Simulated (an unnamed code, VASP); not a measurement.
**HfOs3W in VASP and in the unnamed code**

```
Hf Os W
1.0
     4.20006    0.00000    0.00000
     0.00000    4.20006    0.00000
     0.00000    0.00000    4.20006
Hf Os W
1 3 1
Direct
  0.00000 0.00000 0.00000
  0.00000 0.50000 0.50000
  0.50000 0.50000 0.00000
  0.50000 0.00000 0.50000
  0.50000 0.50000 0.50000
```

Change from the starting cell: species swapped into the TmRh3C type (Pm-3m, No. 221).

Alike in both runs: task relaxation of cell and atoms; functional PBE; k mesh 4 × 4 × 4; occupations gaussian, width 0.1 eV; no spin polarisation.

```csv
,VASP,unnamed code
version,VASP 6.6.1,unnamed code
potentials or method,"VASP PAW PBE potentials, release 64 (Hf_pv, Os, W_sv)","scalar-relativistic, plane waves, PAW"
plane-wave cutoff (eV),600,420
valence electrons in the cell,48,88
```

The unnamed code gave:

```
gap on the k mesh at the Fermi level, each at its own relaxed structure (eV) : none
relaxed volume (Å³/atom)                                                     : 20.56
relaxed cell length with the largest relative difference (Å)                 : 4.684
energy change over the relaxation (meV/atom)                                 : -1614
```

Which values does VASP return?

gap on the k mesh at the Fermi level, each at its own relaxed structure (eV): none; relaxed volume (Å³/atom): 20.69; relaxed cell length with the largest relative difference (Å): 4.694; energy change over the relaxation (meV/atom): -1715.

A gap of «none» marks a metal or a gap that the smearing closes. The two sets of potentials don't hold the same shells in valence.

Caveats: the k mesh is coarse (spacing up to 0.37 Å⁻¹), so the values aren't converged; the volume moved by over 15 % (VASP). The runs have no spin-orbit coupling, so splittings on Hf, Os, W are missing.

Cost of the runs:

- unnamed code: 25 s of wall time on 1 thread of an Arm Neoverse V2, started by `dft run input.yaml --threads 1 --pin off --max-ram 2048MiB --backend cpu --events-out ev --progress --plain --runs-dir out`.

Each run was timed once on a host shared with other jobs, which can slow it. The unnamed code's time covers its whole relaxation, of 8 steps. The unnamed code was a development build. These times show the scale of the cost.
